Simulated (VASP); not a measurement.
# NiO: the relaxed cell at several levels

Aim: relax NiO at several levels and hold each cell against experiment. The levels: LDA, PBEsol, PBE, r2SCAN, PBE + D3(BJ), r2SCAN + rVV10, SCAN and AM05. The start is a cell from a database of measured crystal structures.

Program: VASP 6.6.1. Level of theory: LDA, DFT+U (Ni d 4 eV), spin-polarised from a ferromagnetic start (one magnetic atom a cell); plane waves and PAW (Ni, O), in the first sound run; inputs show where later runs differ. Results are calculated unless marked as measured.

Report form: the programs' logs are mostly left out.

## 1. The starting structure

The structure is cubic, space group Fm-3m (No. 225). The conventional cell has a = 4.172 Å, b = 4.172 Å, c = 4.172 Å, α = 90.00°, β = 90.00°, γ = 90.00°. Nearest to Ni lie 6 O at 2.09 Å. O has 6 Ni at 2.09 Å nearest. Farther neighbours and most contacts between anions are not listed.

Coordinates:

```cif
data_structure
_symmetry_space_group_name_H-M 'Fm-3m'
_symmetry_Int_Tables_number 225
_cell_length_a 4.1718
_cell_length_b 4.1718
_cell_length_c 4.1718
_cell_angle_alpha 90.000
_cell_angle_beta 90.000
_cell_angle_gamma 90.000
_cell_volume 72.61
loop_
_atom_site_label
_atom_site_type_symbol
_atom_site_symmetry_multiplicity
_atom_site_Wyckoff_symbol
_atom_site_fract_x
_atom_site_fract_y
_atom_site_fract_z
_atom_site_occupancy
Ni1 Ni 4 a 0.00000 0.00000 0.00000 1
O1 O 4 b 0.50000 0.00000 0.00000 1
```

## 2. Magnetic order: ferromagnetic

The properties of a magnet depend on its order, so a few collinear patterns are compared first on the cell as listed, beginning with all moments parallel. LDA, the lowest rung, knows the local density alone. A Hubbard U penalises fractional filling of the localised shell, which semilocal functionals favour.

INCAR

```
SYSTEM = NiO
PREC = Accurate
ENCUT = 520
EDIFF = 1E-06
NELM = 100
ISMEAR = -1
SIGMA = 0.05
LREAL = .FALSE.
ALGO = Normal
GGA = CA
NBANDS = 16
ISPIN = 2
MAGMOM = 1 0
LDAU = .TRUE.
LDAUTYPE = 2
LDAUL = 2 -1
LDAUU = 4 0
LDAUJ = 0 0
LDAUPRINT = 1
LASPH = .TRUE.
LMAXMIX = 4
LORBIT = 11
LWAVE = .FALSE.
LCHARG = .FALSE.
KPAR = 4
ISIF = 2
```

POSCAR

```
NiO
1.0
    0.0000000000      2.0859016414      2.0859016414
    2.0859016414      0.0000000000      2.0859016414
    2.0859016414      2.0859016414      0.0000000000
Ni O
1 1
Direct
    0.0000000000      0.0000000000      0.0000000000
    0.5000000000      0.5000000000      0.5000000000
```

KPOINTS

```
Automatic mesh
0
Gamma
9 9 9
0 0 0
```

The projector-augmented-wave data sets are Ni and O (PBE family, release 64).

The run is started by

```console
$ mpirun -np 4 vasp_std
```

Wall time 9.8 s (4 MPI ranks of AMD EPYC 7R43, shared host); peak memory 0.42 GiB; 32 s of CPU time.

The gap is read on the k-mesh alone, so it is an upper bound where the band edges lie off the mesh. Direct gaps are counted within one spin. The valence top and the conduction bottom belong to opposite spins. The PAW data sets were made with PBE, though LDA sets exist; this is a small mismatch. At this level the cell is under a tension of 13.0 GPa, so at these settings it is away from equilibrium.

Numbers from this step:

* SCF cycles: 15
* electrons: 16
* bands: 16
* irreducible k-points: 35
* symmetry operations: 48
* free energy (TOTEN): -12.06 eV
* Fermi energy: 7.239 eV
* pressure: -12.96 GPa
* moment of the cell, from the last line of the log: 2.000 μB
* metallic: no
* valence top at k: 0.4444, 0, 0
* conduction bottom at k: 0, 0, 0
* least direct gap on the k-mesh, within one spin: 2.115 eV
* gap on the k-mesh: 0.7151 eV

Spin moment in the PAW sphere by atom:

```
atom  spin moment in the PAW sphere (μB)
 Ni1                                1.70
  O2                                0.27
```

The run ends ferromagnetic with a largest moment of 1.70 μB, and the mesh shows a gap of 0.72 eV.

## 3. Magnetic order: antiferromagnetic, q = (0, 0, 1/2)

This step: LDA, DFT+U (Ni d 4 eV), spin-polarised from an antiferromagnetic start; plane waves and PAW (Ni, O) (VASP 6.6.1).

System of this step: NiO. It takes space group Fm-3m (No. 225, cubic). The conventional cell has a = 4.172 Å, b = 4.172 Å, c = 4.172 Å, α = 90.00°, β = 90.00°, γ = 90.00°. Nearest to Ni lie 6 O at 2.09 Å. Nearest to O lie 6 Ni at 2.09 Å. Farther neighbours and most contacts between anions are not listed.

Next, a pattern with opposite moments, which needs a doubled cell; q is given in the reciprocal vectors of the primitive cell.

Edit INCAR of step 2 so:

```diff
@@ -10,5 +10,5 @@
 GGA = CA
-NBANDS = 16
+NBANDS = 24
 ISPIN = 2
-MAGMOM = 1 0
+MAGMOM = 1 -1 0 0
 LDAU = .TRUE.
```

POSCAR

```
NiO
1.0
    0.0000000000      2.0859016414      2.0859016414
    2.0859016414      0.0000000000      2.0859016414
    4.1718032828      4.1718032828      0.0000000000
Ni O
2 2
Direct
    0.0000000000      0.0000000000      0.0000000000
    0.0000000000      0.0000000000      0.5000000000
    0.5000000000      0.5000000000      0.2500000000
    0.5000000000      0.5000000000      0.7500000000
```

KPOINTS is that of step 2.

The run is started by

```console
$ mpirun -np 4 vasp_std
```

It took 54 s on 4 MPI ranks; peak memory 0.84 GiB; 3.1 min of CPU time.

At this level the cell is under a tension of 16.7 GPa, so at these settings it is away from equilibrium.

This step gave:

| Property | Result |
| --- | --- |
| electrons | 32 |
| bands | 24 |
| irreducible k-points | 85 |
| symmetry operations | 12 |
| free energy (TOTEN) | -24.45 eV |
| Fermi energy | 7.164 eV |
| pressure | -16.67 GPa |
| valence top at k | 0, 0, 0.4444 |
| conduction bottom at k | 0.2222, 0.2222, 0 |
| least direct gap at k | -0.1111, 0, 0.3333 |
| gap on the k-mesh | 2.219 eV |
| least direct gap on the k-mesh | 2.674 eV |

Spin moment in the PAW sphere by atom:

```
atom  spin moment in the PAW sphere (μB)
 Ni1                                1.56
 Ni2                               -1.56
  O3                                0.00
  O4                                0.00
```

The energy lies -84.8 meV an atom from the first pattern. The run ends antiferromagnetic with a largest moment of 1.56 μB, and the mesh shows a gap of 2.22 eV.

## 4. Magnetic order: antiferromagnetic, q = (1/2, 1/2, 0)

INCAR is that of step 3.

POSCAR

```
NiO
1.0
    0.0000000000      4.1718032828      4.1718032828
    2.0859016414      2.0859016414      4.1718032828
    2.0859016414      2.0859016414      0.0000000000
Ni O
2 2
Direct
    0.0000000000      0.0000000000      0.0000000000
    0.5000000000      0.0000000000      0.0000000000
    0.0000000000      0.5000000000      0.5000000000
    0.5000000000      0.5000000000      0.5000000000
```

KPOINTS is that of step 3.

The run is started by

```console
$ mpirun -np 4 vasp_std
```

Run time: 81 s. Hardware: 4 MPI ranks; peak memory 0.87 GiB.

At this level the cell is under a tension of 12.6 GPa, so at these settings it is away from equilibrium.

Numbers from this step:

```
SCF cycles                     : 16
irreducible k-points           : 75
symmetry operations            : 16
free energy (TOTEN)            : -24.07 eV
Fermi energy                   : 7.375 eV
pressure                       : -12.64 GPa
valence top at k               : 0, 0.4444, 0
conduction bottom at k         : 0.4444, 0.4444, 0
least direct gap at k          : 0.4444, -0.3333, 0.2222
gap on the k-mesh              : 0.7810 eV
least direct gap on the k-mesh : 1.488 eV
```

Spin moment in the PAW sphere by atom:

```
atom  spin moment in the PAW sphere (μB)
 Ni1                                1.72
 Ni2                               -1.72
  O3                               -0.09
  O4                                0.09
```

The energy lies +12.2 meV an atom from the first pattern. The run ends antiferromagnetic with a largest moment of 1.72 μB, and the mesh shows a gap of 0.78 eV.

## 5. The orders side by side

This step: collinear orders at LDA, DFT+U (Ni d 4 eV); plane waves and PAW (VASP 6.6.1).

This step runs nothing: it gathers the runs above.

Patterns, by row:

```
                               start  atoms  energy less that of the first (meV/atom)  largest site moment (μB)          end state
                       ferromagnetic      2                                         0                       1.7      ferromagnetic
  antiferromagnetic, q = (0, 0, 1/2)      4                                     -84.8                      1.56  antiferromagnetic
antiferromagnetic, q = (1/2, 1/2, 0)      4                                      12.2                      1.72  antiferromagnetic
```

The session goes on in the lowest magnetic state found: antiferromagnetic, q = (0, 0, 1/2). The next one lies 84.8 meV an atom higher. The search used LDA + U; the runs below name their own level.

## 6. Relaxation with LDA

This step: LDA, spin-polarised from an antiferromagnetic start; plane waves and PAW (Ni, O) (VASP 6.6.1).

The start need not lie at this functional's minimum. ISIF = 3 frees volume, shape and positions, and EDIFFG sets the threshold on forces and stress at which the search stops.

INCAR

```
SYSTEM = NiO
PREC = Accurate
ENCUT = 560
EDIFF = 1E-06
NELM = 100
ISMEAR = -1
SIGMA = 0.05
LREAL = .FALSE.
ALGO = Normal
GGA = CA
NBANDS = 24
ISPIN = 2
MAGMOM = 1.56 -1.56 0 0
LASPH = .TRUE.
LMAXMIX = 4
LORBIT = 11
LWAVE = .FALSE.
LCHARG = .FALSE.
KPAR = 4
IBRION = 2
NSW = 60
ISIF = 3
EDIFFG = -0.01
```

POSCAR

```
NiO
1.0
    0.0000000000      2.0859016414      2.0859016414
    2.0859016414      0.0000000000      2.0859016414
    4.1718032828      4.1718032828      0.0000000000
Ni O
2 2
Direct
    0.0000000000      0.0000000000      0.0000000000
    0.0000000000      0.0000000000      0.5000000000
    0.5000000000      0.5000000000      0.2500000000
    0.5000000000      0.5000000000      0.7500000000
```

KPOINTS

```
Automatic mesh
0
Gamma
11 11 11
0 0 0
```

The run is started by

```console
$ mpirun -np 4 vasp_std
```

Run time: 5.7 min. Hardware: 4 MPI ranks; peak memory 1.1 GiB.

The magnetic order is the lowest of the few collinear ones that converged above; longer or canted patterns were not tried. The cell is doubled for it, so bands and modes from the zone boundary of the chemical cell fold onto Γ and the labels are those of the larger cell. The run keeps the 12 symmetry operations of its start, so it cannot find a distortion of lower symmetry.

Relaxation path:

```
step  energy less that of the first step (eV)  largest force (eV/Å)  pressure (GPa)  volume (Å³)
   1                                   0.0000                0.0000          -16.72        36.30
   2                                  -0.0492                0.0000           17.88        31.55
   3                                  -0.1542                0.0000           -0.20        33.57
   4                                  -0.1542                0.0000            0.20        33.52
   5                                  -0.1545                0.0000            0.20        33.52
   6                                  -0.1551                0.0000            0.18        33.51
```

```
     cell as run  before  after  change
           a (Å)   2.950  2.884  -2.2 %
           b (Å)   2.950  2.884  -2.2 %
           c (Å)   5.900  5.721  -3.0 %
           α (°)   60.00  59.73  -0.5 %
           β (°)   60.00  59.73  -0.5 %
volume (Å³/atom)    9.08   8.38  -7.7 %
```

Final coordinates:

```xyz
4
Lattice="0.0000 2.0394 2.0394 2.0394 0.0000 2.0394 4.0454 4.0454 0.0334" Properties=species:S:1:pos:R:3 pbc="T T T"
Ni    0.0000    0.0000    0.0000
Ni    2.0227    2.0227    0.0167
O     2.0311    2.0311    2.0478
O     4.0538    4.0538    2.0645
```

Numbers from this step:

| Quantity | Value |
| --- | --- |
| irreducible k-points | 146 |
| symmetry operations | 12 |
| free energy (TOTEN) | -27.11 eV |
| energy at zero smearing | -27.11 eV |
| Fermi energy | 8.651 eV |
| pressure | 0.1814 GPa |
| valence top at k | -0.1818, 0, 0.1818 |
| conduction bottom at k | -0.1818, -0.1818, 0.09091 |
| least direct gap at k | 0.2727, 0.2727, 0 |
| SCF cycles over all ionic steps | 56 |
| gap on the k-mesh | 0.4082 eV |
| least direct gap on the k-mesh | 0.7286 eV |

Spin moment in the PAW sphere by atom:

```
atom  spin moment in the PAW sphere (μB)
 Ni1                                1.08
 Ni2                               -1.08
  O3                                0.00
  O4                                0.00
```

It ends with forces that vanish by symmetry and a pressure of 0.18 GPa. The volume lies -7.7 % from that of the database's start, which holds the thermal and zero-point expansion of its experiment. LDA is known to overbind. The largest moment is 1.08 μB.

## 7. Relaxation with PBEsol

This step: PBEsol, spin-polarised from an antiferromagnetic start; plane waves and PAW (Ni, O) (VASP 6.6.1).

PBEsol restores the gradient expansion of exchange and is tuned for the cells of solids.

Edit INCAR of step 6 so:

```diff
@@ -9,3 +9,3 @@
 ALGO = Normal
-GGA = CA
+GGA = PS
 NBANDS = 24
```

POSCAR is that of step 6.

KPOINTS is that of step 6.

The run is started by

```console
$ mpirun -np 4 vasp_std
```

Wall time 6 min (4 MPI ranks); peak memory 1.2 GiB; 21 min of CPU time.

The PAW data sets were made with PBE, which is usual practice but a small mismatch for other functionals.

The steps of the relaxation:

```
step  energy less that of the first step (eV)  largest force (eV/Å)  pressure (GPa)  volume (Å³)
   1                                   0.0000                0.0000           -7.78        36.30
   2                                  -0.0169                0.0000            6.28        34.04
   3                                  -0.0341                0.0000           -0.12        34.95
   4                                  -0.0341                0.0000            0.12        34.92
   5                                  -0.0344                0.0000            0.17        34.92
   6                                  -0.0347                0.0000            0.11        34.92
```

```
     cell as run  before  after  change
           a (Å)   2.950  2.922  -1.0 %
           b (Å)   2.950  2.922  -1.0 %
           c (Å)   5.900  5.805  -1.6 %
           α (°)   60.00  59.78  -0.4 %
           β (°)   60.00  59.78  -0.4 %
volume (Å³/atom)    9.08   8.73  -3.8 %
```

The relaxed structure:

```xyz
4
Lattice="0.0000 2.0661 2.0661 2.0661 0.0000 2.0661 4.1044 4.1044 0.0277" Properties=species:S:1:pos:R:3 pbc="T T T"
Ni    0.0000    0.0000    0.0000
Ni    2.0522    2.0522    0.0138
O     2.0591    2.0591    2.0730
O     4.1114    4.1114    2.0868
```

Numbers from this step:

| Property | Result |
| --- | --- |
| free energy (TOTEN) | -25.31 eV |
| Fermi energy | 8.326 eV |
| pressure | 0.1127 GPa |
| SCF cycles over all ionic steps | 55 |
| gap on the k-mesh | 0.7527 eV |
| least direct gap on the k-mesh | 0.9504 eV |

Spin moment in the PAW sphere by atom:

```
atom  spin moment in the PAW sphere (μB)
 Ni1                                1.26
 Ni2                               -1.26
  O3                                0.00
  O4                                0.00
```

It ends at 8.731 Å³/atom, -3.8 % from the start, with 0.11 GPa left. The largest moment is 1.26 μB.

## 8. Relaxation with PBE

This step: PBE, spin-polarised from an antiferromagnetic start; plane waves and PAW (Ni, O) (VASP 6.6.1).

PBE, the usual starting point, adds the gradient of the density.

Edit INCAR of step 7 so:

```diff
@@ -9,3 +9,3 @@
 ALGO = Normal
-GGA = PS
+GGA = PE
 NBANDS = 24
```

POSCAR is that of step 7.

KPOINTS is that of step 7.

The run is started by

```console
$ mpirun -np 4 vasp_std
```

Elapsed: 4.8 min, on 4 MPI ranks; peak memory 1.2 GiB.

Relaxation path:

```
step  energy less that of the first step (eV)  largest force (eV/Å)  pressure (GPa)  volume (Å³)
   1                                   0.0000                0.0000            2.59        36.30
   2                                  -0.0032                0.0000           -1.53        37.08
   3                                  -0.0044                0.0000            0.01        36.82
   4                                  -0.0044                0.0000           -0.20        36.83
   5                                  -0.0045                0.0000            0.11        36.77
```

```
     cell as run  before  after  change
           a (Å)   2.950  2.965  +0.5 %
           b (Å)   2.950  2.965  +0.5 %
           c (Å)   5.900  5.919  +0.3 %
           α (°)   60.00  59.94  -0.1 %
           β (°)   60.00  59.94  -0.1 %
volume (Å³/atom)    9.08   9.19  +1.3 %
```

The relaxed structure:

```
Ni O
1.0
     0.00000    2.09692    2.09692
     2.09692    0.00000    2.09692
     4.18568    4.18568    0.00815
Ni O
2 2
Direct
  0.00000 0.00000 0.00000
  0.00000 0.00000 0.50000
  0.50000 0.50000 0.25000
  0.50000 0.50000 0.75000
```

It ends at 9.193 Å³/atom, +1.3 % from the start, with 0.11 GPa left. The largest moment is 1.35 μB.

## 9. Relaxation with r2SCAN

This step: r2SCAN, spin-polarised from an antiferromagnetic start; plane waves and PAW (Ni, O) (VASP 6.6.1).

r2SCAN adds the kinetic-energy density, costs more than a GGA and is run with LASPH.

Edit INCAR of step 8 so:

```diff
@@ -9,3 +9,4 @@
 ALGO = Normal
-GGA = PE
+METAGGA = R2SCAN
+LASPH = .TRUE.
 NBANDS = 24
@@ -13,3 +14,2 @@
 MAGMOM = 1.56 -1.56 0 0
-LASPH = .TRUE.
 LMAXMIX = 4
```

POSCAR is that of step 8.

KPOINTS is that of step 8.

The run is started by

```console
$ mpirun -np 4 vasp_std
```

Elapsed: 13 min, on 4 MPI ranks; peak memory 1.3 GiB; 52 min of CPU time.

The steps of the relaxation:

```
step  energy less that of the first step (eV)  largest force (eV/Å)  pressure (GPa)  volume (Å³)
   1                                   0.0000                0.0000           -1.48        36.30
   2                                  -0.0007                0.0000            1.14        35.87
   3                                  -0.0013                0.0000            0.12        36.04
```

```
     cell as run  before  after  change
           a (Å)   2.950  2.944  -0.2 %
           b (Å)   2.950  2.944  -0.2 %
           c (Å)   5.900  5.883  -0.3 %
           α (°)   60.00  59.98  -0.0 %
           β (°)   60.00  59.98  -0.0 %
volume (Å³/atom)    9.08   9.01  -0.7 %
```

Final coordinates:

```
Ni O
1.0
     0.00000    2.08153    2.08153
     2.08153    0.00000    2.08153
     4.16026    4.16026    0.00280
Ni O
2 2
Cartesian
  0.0000 0.0000 0.0000
  2.0801 2.0801 0.0014
  2.0808 2.0808 2.0822
  4.1610 4.1610 2.0836
```

Spin moment in the PAW sphere by atom:

```
atom  spin moment in the PAW sphere (μB)
 Ni1                                1.56
 Ni2                               -1.56
  O3                                0.00
  O4                                0.00
```

It ends at 9.010 Å³/atom, -0.7 % from the start, with 0.12 GPa left. The largest moment is 1.56 μB.

[end of part 1 of 2]

[Lines on the potential files, build, host, timing and source positions are cut from VASP's logs without a mark.]

[Logs are printed without paths, hosts, clocks, repeated set-up lines and the standing remarks that a program may print on its own settings, such as how far it seeks lower states.]

[Hosts, paths, dates, database ids (printed as entryN), source tags and the programs' standing remarks are cut or masked in the printed files.]

[A measured line is paired with the nearest computed mode of its activity, which favours agreement.]

[In band tables of VASP the shares of atoms and orbitals are scaled to a sum of 1 inside the atoms' spheres.]
